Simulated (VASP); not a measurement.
A convergence study with VASP on C (graphite): a few settings are varied, all else stays as given below, so the limit is that of these other settings. The cell's lengths are 1 % over those of the tabulated start and one atom is moved, so it is off equilibrium.

```
CELL_PARAMETERS angstrom
      1.24230    -2.15173     0.00000
      1.24230     2.15173     0.00000
      0.00000     0.00000     6.77710
ATOMIC_POSITIONS crystal
  C  0.00000 0.00000 0.25000
  C  0.00000 0.00000 0.75000
  C  0.33333 0.66667 0.25000
  C  0.69106 0.35772 0.75000
```

Method: PBE GGA, VASP's PBE PAW potentials (set 64) (plane waves; VASP 6.6.1). The last row used: 900 eV cut-off, 12×12×4 Γ-centred mesh, first-order Methfessel-Paxton smearing of 0.10 eV, potentials C_h.

Energies of different potentials or hybrids have different zeros.

```
setting                  E (eV/atom)  pressure (GPa)  largest force (eV/Å)  plane waves
-----------------------  -----------  --------------  --------------------  -----------
ENCUT = 300, POTCAR C        -9.2308          -19.67                 3.194          452
ENCUT = 400, POTCAR C        -9.1927           -5.97                 3.075          672
ENCUT = 520, POTCAR C        -9.1853           -3.74                 3.062          996
ENCUT = 700, POTCAR C        -9.1919           -4.32                 3.069         1589
ENCUT = 900, POTCAR C        -9.1944           -4.03                 3.062         2256
ENCUT = 300, POTCAR C_s      -9.1621           -3.70                 3.156          452
ENCUT = 400, POTCAR C_s      -9.1662           -2.93                 3.143          672
ENCUT = 520, POTCAR C_s      -9.1703           -2.82                 3.144          996
ENCUT = 700, POTCAR C_s      -9.1712           -2.69                 3.143         1589
ENCUT = 900, POTCAR C_s      -9.1715           -2.67                 3.143         2256
ENCUT = 300, POTCAR C_h      -8.6925          -73.90                 4.399          452
ENCUT = 400, POTCAR C_h      -8.8443          -50.13                 3.175          672
ENCUT = 520, POTCAR C_h      -9.0711          -25.16                 2.889          996
ENCUT = 700, POTCAR C_h      -9.1937           -7.85                 3.089         1589
ENCUT = 900, POTCAR C_h      -9.2023           -4.54                 3.054         2256
```

Left out are rungs that failed or repeat a setting and relaxations that didn't move; long series are thinned to 24 rows.

The compound is C in the graphite structure. The cell was not relaxed at this level, forces remain on its atoms.
